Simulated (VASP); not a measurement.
# La3Ga (Pm-3m) in VASP: single point with PBEsol

Aim: the single point of La3Ga with PBEsol.

All numbers are computed with VASP 6.6.1; they aren't measurements. Logs are shortened: lines on timing, memory, paths and dates and some standing lists are left out, and cuts for length are marked.

## Step 1: The cell of the first run

It takes space group Pm-3m (No. 221, cubic). Conventional cell: a = 4.839 Å, b = 4.839 Å, c = 4.839 Å, α = 90.00°, β = 90.00°, γ = 90.00°. Within 4.5 Å of Ga (site symmetry m-3m) lie 12 La at 3.42 Å. Within 4.5 Å of La (site symmetry 4/mmm) lie 4 Ga at 3.42 Å and 8 La at 3.42 Å.

## Step 2: Single point, PBEsol

Contents of INCAR:

```
SYSTEM = La3Ga
PREC = Accurate ; ENCUT = 500
EDIFF = 1E-6 ; ISMEAR = -1
SIGMA = 0.1 ; LREAL = .False.
LASPH = .True. ; NELM = 200
ALGO = Normal ; ISIF = 2
LWAVE = .False. ; LCHARG = .False.
GGA = PS ; NBANDS = 31
GGA_COMPAT = .False. ; LMAXMIX = 6
```

Contents of KPOINTS:

```
regular mesh
0
Gamma
  5 5 5
  0 0 0
```

Contents of POSCAR:

```
La3Ga
1.0
    4.8391036673      0.0000000000      0.0000000000
    0.0000000000      4.8391036673      0.0000000000
    0.0000000000      0.0000000000      4.8391036673
Ga La
1 3
Direct
    0.0000000000      0.0000000000      0.0000000000
    0.0000000000      0.5000000000      0.5000000000
    0.5000000000      0.0000000000      0.5000000000
    0.5000000000      0.5000000000      0.0000000000
```

Potentials or basis: VASP PAW PBE potentials, release 64 (Ga_d, La).

Started as:

```console
cat potpaw_PBE.64/Ga_d/POTCAR potpaw_PBE.64/La/POTCAR > POTCAR
mpirun -np 1 vasp_std > vasp.out
```

OUTCAR:

```text
SYSTEM = La3Ga
   PREC = Accurate
   ENCUT = 500
   EDIFF = 1E-6
   ISMEAR = -1
   LREAL = .False.
   LASPH = .True.
   NELM = 200
   ISIF = 2
   GGA = PS

 ion  position               nearest neighbor table
   1  0.000  0.000  0.000-
   2  0.000  0.500  0.500-   3 3.42   4 3.42   4 3.42   3 3.42   3 3.42   4 3.42   4 3.42   3 3.42

   3  0.500  0.000  0.500-   2 3.42   4 3.42   4 3.42   2 3.42   4 3.42   4 3.42   2 3.42   2 3.42

   4  0.500  0.500  0.000-   2 3.42   3 3.42   2 3.42   3 3.42   3 3.42   3 3.42   2 3.42   2 3.42

  LATTYP: Found a simple cubic cell.
 ALAT       =     4.8391036673

  Lattice vectors:

 A1 = (   4.8391036673,   0.0000000000,   0.0000000000)
 A2 = (   0.0000000000,   4.8391036673,   0.0000000000)
 A3 = (   0.0000000000,   0.0000000000,   4.8391036673)

Analysis of symmetry for initial positions (statically):
=====================================================================
 Subroutine PRICEL returns:
 Original cell was already a primitive cell.

 Routine SETGRP: Setting up the symmetry group for a
 simple cubic supercell.

 Subroutine GETGRP returns: Found 48 space group operations
 (whereof 48 operations were pure point group operations)
 out of a pool of 48 trial point group operations.

The static configuration has the point symmetry O_h .

Analysis of symmetry for dynamics (positions and initial velocities):
=====================================================================
 Subroutine PRICEL returns:
 Original cell was already a primitive cell.

 Routine SETGRP: Setting up the symmetry group for a
 simple cubic supercell.

 Subroutine GETGRP returns: Found 48 space group operations
 (whereof 48 operations were pure point group operations)
 out of a pool of 48 trial point group operations.

The dynamic configuration has the point symmetry O_h .

 Subroutine INISYM returns: Found 48 space group operations
 (whereof 48 operations are pure point group operations),
 and found     1 'primitive' translations

----------------------------------------------------------------------------------------

                                     Primitive cell

  volume of cell :     113.3169
[... 71 lines left out ...]
   ICHARG =      2    charge: 1-file 2-atom 10-const
   ISPIN  =      1    spin polarized calculation?
   LNONCOLLINEAR =      F non collinear calculations
   LSORBIT =      F    spin-orbit coupling
   LASPH  =      T    aspherical Exc in radial PAW
   ENCUT  =  500.0 eV  36.75 Ry    6.06 a.u.   8.82  8.82  8.82*2*pi/ulx,y,z
   NELM   =    200;   NELMIN=  2; NELMDL= -5     # of ELM steps
   EDIFF  = 0.1E-05   stopping-criterion for ELM
   LREAL  =      F    real-space projection
   EDIFFG = 0.1E-04   stopping-criterion for IOM
   NSW    =      0    number of steps for IOM
   IBRION =     -1    ionic relax: 0-MD 1-quasi-New 2-CG
   NFREE  =      0    steps in history (QN), initial steepest desc. (CG)
   ISIF   =      2    stress and relaxation
   ISYM   =      2    0-nonsym 1-usesym 2-fastsym
   POTIM  = 0.5000    time-step for ionic-motion
   TEBEG  =    0.0;   TEEND  =   0.0 temperature during run
   PSTRESS=    0.0 pullay stress
   NELECT =      46.0000    total number of electrons
   NUPDOWN=      -1.0000    fix difference up-down
   EMIN   =  10.00;   EMAX   =-10.00  energy-range for DOS
   EFERMI =   0.00;   METHOD = LEGACY
   ISMEAR =    -1;   SIGMA  =   0.10  broadening in eV -4-tet -1-fermi 0-gaus
   EFERMI_NEDOS =   21; number of points for ismear=-14 and -15
   IALGO  =     38    algorithm
   IMIX   =      4    mixing-type and parameters
     AMIX     =   0.40;   BMIX     =  1.00
     AMIX_MAG =   1.60;   BMIX_MAG =  1.00
  volume/ion in A,a.u.               =      28.33       191.18
  Fermi-wavevector in a.u.,A,eV,Ry     =   1.212167  2.290664 19.991710  1.469349
  Thomas-Fermi vector in A             =   2.347660
   LORBIT       =      0    0 simple, 1 ext, 2 COOP (PROOUT), +10 PAW based schemes
   GGA     = PS    functional components
   LHFCALC =     F    Hartree Fock is set to
   AEXX    =    0.0000 exact exchange contribution
   IVDW    =     0    specifies the selected vdW correction
   LEPSILON=     F    determine dielectric tensor
   LRPA    =     F    only Hartree local field effects (RPA)
 non-spin polarized calculation
  energy-cutoff  :      500.00
  volume of cell :      113.32
 maximum number of plane-waves:      2899
 NGX is ok and might be reduce to    36
   NGX = 17   NGY = 17   NGZ = 17

 number of electron      46.0000004 magnetization

 Free energy of the ion-electron system (eV)
  ---------------------------------------------------
  ext. energy  EPLUGINS =         0.00000000
  ---------------------------------------------------
  free energy    TOTEN  =       -20.61611763 eV

  energy without entropy =      -20.45985728  energy(sigma->0) =      -20.53798745

 E-fermi :   8.5846     XC(G=0): -10.4992

 val. band max:        8.5489940494   @ k =   0.4000   0.4000   0.2000
 cond. band min:       8.6519904585   @ k =   0.4000   0.2000   0.2000
 fundamental gap:      0.1029964091
 Fermi energy:         8.5846290760

 k-point     1 :       0.0000    0.0000    0.0000
  band No.  band energies     occupation
      1     -24.1504      2.00000
      2     -23.6157      2.00000
      3     -23.6157      2.00000
      4      -8.6102      2.00000
      5      -8.6102      2.00000
      6      -8.6102      2.00000
[... 329 lines left out ...]
     30      10.5910      0.00000
     31      10.6154      0.00000

------------------------ aborting loop because EDIFF is reached ----------------------------------------

  FORCE on cell =-STRESS in cart. coord.  units (eV):
  Direction    XX          YY          ZZ          XY          YZ          ZX
  --------------------------------------------------------------------------------------
  -------------------------------------------------------------------------------------
  Total        0.0216226      0.0216226      0.0216226     -0.0000000     -0.0000000      0.0000000
  in kB        0.3057196      0.3057196      0.3057196     -0.0000000     -0.0000000      0.0000000
  external PRESSURE =       0.3057196 kB  Pullay stress =       0.0000000 kB

 VOLUME and BASIS-vectors are now :
 -----------------------------------------------------------------------------
  energy-cutoff  :      500.00
  volume of cell :      113.32
      direct lattice vectors                 reciprocal lattice vectors
     4.839103667  0.000000000  0.000000000     0.206649840  0.000000000  0.000000000
     0.000000000  4.839103667  0.000000000     0.000000000  0.206649840  0.000000000
     0.000000000  0.000000000  4.839103667     0.000000000  0.000000000  0.206649840

 POSITION                                       TOTAL-FORCE (eV/Angst)
 -----------------------------------------------------------------------------------
      0.00000      0.00000      0.00000         0.000000      0.000000      0.000000
      0.00000      2.41955      2.41955         0.000000      0.000000      0.000000
      2.41955      0.00000      2.41955         0.000000      0.000000      0.000000
      2.41955      2.41955      0.00000         0.000000      0.000000      0.000000
 -----------------------------------------------------------------------------------
    total drift:                                0.000000      0.000000      0.000000

  FREE ENERGIE OF THE ION-ELECTRON SYSTEM (eV)
  ---------------------------------------------------
  free  energy   TOTEN  =       -20.6161176314 eV

  energy  without entropy=      -20.4598572754  energy(sigma->0) =      -20.53798745
```

stdout:

```text
POSCAR found type information on POSCAR GaLa
 POSCAR found :  2 types and       4 ions
 scaLAPACK will be used
 -----------------------------------------------------------------------------
|                                                                             |
|                                                                             |
|     You enforced a specific xc type in the INCAR file but a different       |
|     I HOPE YOU KNOW WHAT YOU ARE DOING!                                     |
|                                                                             |
 -----------------------------------------------------------------------------

 LDA part: xc-table for (Slater+PW92), standard interpolation
 POSCAR, INCAR and KPOINTS ok, starting setup
 FFT: planning ... GRIDC
 FFT: planning ... GRID_SOFT
 FFT: planning ... GRID
 WAVECAR not read
 entering main loop
```

Wall time 56 s (1 thread of Intel Xeon (Emerald Rapids), shared host); peak memory 0.22 GiB.

Results:

* Free energy: -20.6161 eV
* Pressure: 0.0 GPa
* Band gap on the k mesh: zero (bands 23 and 24 overlap by 1.35 eV)

Caveat: the PAW data sets were made with another functional, which shifts forces and pressure a little; spin-orbit coupling is left out, which moves the levels of the heavy elements.

The gap in the log of VASP goes by the Fermi energy; the results here count the filled bands.